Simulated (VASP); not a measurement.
# ScF₃: screened Coulomb integrals of an active space by constrained RPA

ScF₃, molecule in box, 4 atoms in the cell. PBE, constrained RPA for the effective Coulomb interaction; PAW potentials F_GW, Sc_sv_GW (PBE set).

Room added around the molecule (Å): 8; Target states: HOMO-2 to LUMO+2; Empty bands asked for: 337; Cutoff of the response function (eV): 80.

## Input

INCAR.step1:
```
ENCUT = 490
PREC = Accurate
ISMEAR = -1
SIGMA = 0.02
LASPH = True
EDIFF = 1E-7
GGA = PE
ALGO = Normal
NELM = 150
LWAVE = True
LCHARG = False
```

INCAR.step2, as INCAR.step1 but for:
```
- NELM = 150
+ NELM = 40
+ NELMIN = 12
+ NBANDS = 353
+ LOPTICS = True
```

INCAR.step3:
```
SYSTEM = ScF3
ENCUT    = 490            ! plane-wave cutoff, eV
PREC     = Accurate       ! precision mode
ISMEAR   = -1             ! smearing method
SIGMA    = 0.02           ! smearing width, eV
LASPH    = .True.         ! aspherical terms in the spheres
GGA      = PE             ! functional
ALGO     = CRPA           ! electronic algorithm
NBANDS   = 356            ! bands
ENCUTGW  = 80             ! cutoff of the response function
PRECFOCK = Fast         
LOCALIZED_BASIS= BLOCH        
LWAVE    = .False.        ! write WAVECAR
LCHARG   = .False.        ! write CHGCAR
NCRPA_BANDS= 14 15 16 17 18 19
NTARGET_STATES= 14 15 16 17 18 19
```

KPOINTS:
```
k-points
0
Gamma
  1 1 1
```

POSCAR:
```
ScF3
1.0
    9.5200000000      0.0000000000      0.0000000000
    0.0000000000     11.1200000000      0.0000000000
    0.0000000000      0.0000000000     10.6000000000
F Sc
3 1
Direct
    0.5796060900      0.5461555700      0.6224764200
    0.4711712200      0.3597796800      0.4165047200
    0.4203939100      0.6402203200      0.3775235800
    0.4904044100      0.5154091700      0.4721650900
```

Commands (each step's output is kept before the next begins):
```
cat potpaw_PBE.64/F_GW/POTCAR potpaw_PBE.64/Sc_sv_GW/POTCAR > POTCAR
cp INCAR.step1 INCAR
mpirun -np 4 vasp_std > vasp.out
cp INCAR.step2 INCAR
mpirun -np 4 vasp_std > vasp.out
cp INCAR.step3 INCAR
mpirun -np 4 vasp_std > vasp.out
```

## Result

- Screened Coulomb integral, mean over all pairs of target states (eV): 7.96
- Bare Coulomb integral, mean over all pairs (eV): 9.79

Target levels:

| Band | Energy (eV) | Occupation |
|---|---|---|
| 14 | -8.88 | 1.00 |
| 15 | -8.88 | 1.00 |
| 16 | -8.80 | 1.00 |
| 17 | -3.09 | 0.00 |
| 18 | -1.98 | 0.00 |
| 19 | -1.98 | 0.00 |

Screened density-density integrals (eV):

| Band | 14 | 15 | 16 | 17 | 18 | 19 |
|---|---|---|---|---|---|---|
| 14 | 8.66 | 7.81 | 8.26 | 6.68 | 7.49 | 7.49 |
| 15 | 7.81 | 8.60 | 8.28 | 6.68 | 7.51 | 7.47 |
| 16 | 8.26 | 8.28 | 8.65 | 6.60 | 7.35 | 7.39 |
| 17 | 6.68 | 6.68 | 6.60 | 8.44 | 8.55 | 8.55 |
| 18 | 7.49 | 7.51 | 7.35 | 8.55 | 10.50 | 9.51 |
| 19 | 7.49 | 7.47 | 7.39 | 8.55 | 9.51 | 10.49 |

Screened exchange integrals (eV):

| Band | 14 | 15 | 16 | 17 | 18 | 19 |
|---|---|---|---|---|---|---|
| 14 | 8.66 | 0.35 | 1.68 | 0.04 | 0.05 | 0.08 |
| 15 | 0.35 | 8.60 | 1.73 | 0.04 | 0.08 | 0.05 |
| 16 | 1.68 | 1.73 | 8.65 | 0.01 | 0.04 | 0.04 |
| 17 | 0.04 | 0.04 | 0.01 | 8.44 | 0.33 | 0.34 |
| 18 | 0.05 | 0.08 | 0.04 | 0.33 | 10.50 | 0.51 |
| 19 | 0.08 | 0.05 | 0.04 | 0.34 | 0.51 | 10.49 |

Bare density-density integrals (eV):

| Band | 14 | 15 | 16 | 17 | 18 | 19 |
|---|---|---|---|---|---|---|
| 14 | 11.13 | 10.11 | 10.66 | 7.02 | 8.16 | 8.10 |
| 15 | 10.11 | 11.02 | 10.74 | 7.02 | 8.13 | 8.13 |
| 16 | 10.66 | 10.74 | 11.20 | 6.80 | 7.79 | 7.87 |
| 17 | 7.02 | 7.02 | 6.80 | 11.09 | 12.01 | 12.01 |
| 18 | 8.16 | 8.13 | 7.79 | 12.01 | 15.24 | 14.12 |
| 19 | 8.10 | 8.13 | 7.87 | 12.01 | 14.12 | 15.23 |

Limits: bands 14 and 15 have equal energies; bands 18 and 19 have equal energies, and equal levels are mixed arbitrarily, so single integrals with them aren't fixed.

VASP 6.6.1 took 97 s on 4 cores (Intel Xeon 6975P-C (Granite Rapids)), a shared host.
